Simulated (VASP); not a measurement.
Consider the following.

```xyz
8
Lattice="3.4869 0.0000 0.0000 -1.7434 3.0197 0.0000 0.0000 0.0000 11.7634" Properties=species:S:1:pos:R:3 pbc="T T T"
Mn    -0.0700     2.0525     1.4185
Mn     1.7746     1.0155     7.4184
Mn     1.7174     1.0198    10.2635
Mn     0.0248     1.9513     4.3965
As     0.0357     0.0673    -0.0199
As     0.0045    -0.0528     5.9207
As    -0.0058     1.9543     8.7975
As     1.7491     1.0514     2.9768
```
Starting moments (μB, in the order of the record's atoms Mn Mn Mn Mn As As As As): 4.0 4.0 4.0 4.0 0.0 0.0 0.0 0.0.

Level of theory: LDA (Ceperley-Alder, Perdew-Zunger), VASP's LDA PAW potentials (set 64) (plane waves; VASP 6.6.1). Numerical set-up: 300 eV cut-off, 4×4×2 Γ-centred mesh, Fermi-Dirac smearing of 0.10 eV, potentials Mn_pv As.

The moments were started parallel, and other spin orders were not tried in this run. The atoms were moved at random off their ideal sites before the run, and the relaxation stops once all forces are below 0.1 eV/Å.

Problem. The ions are relaxed. Predict the relaxed structure.

Solution. 
```xyz
8
Lattice="3.4869 0.0000 0.0000 -1.7434 3.0197 0.0000 0.0000 0.0000 11.7634" Properties=species:S:1:pos:R:3 pbc="T T T"
Mn    -0.0003     2.0254     1.4953
Mn     1.7511     0.9901     7.3941
Mn     1.7448     1.0192    10.2497
Mn     0.0009     2.0071     4.3862
As     3.4759     0.0101    11.7485
As     1.7522     3.0036     5.8964
As    -0.0004     2.0039     8.8272
As     1.7365     1.0195     2.9380
```
Space group Cm (8), at a tolerance of 0.03 Å. This is no sign of a real distortion: before the random moves the structure had space group 194 (P6₃/mmc), and the loose force threshold leaves small remnants of them. The cell ends with 10.49 μB, on the sites 2.65 2.61 2.59 2.66 -0.05 -0.05 -0.10 -0.10 μB.

Problem. How much energy does the relaxation gain?

Solution. The energy (σ→0) changes by -14.0 meV/atom, in 6 ionic steps. The size of this gain depends mainly on how far the atoms had been moved at random.

The structure was generated: MnAs was put into an ordered model structure, which need not be its known phase. This run relaxes the ions in a fixed cell. The k-mesh is coarse (spacing up to 0.52 per Å, 2π included), so the numbers may not be converged in it. The run is one of a series of settings (EDIFFG = -0.1, IBRION = 2, NSW = 50 against the base run), some of them coarse on purpose.
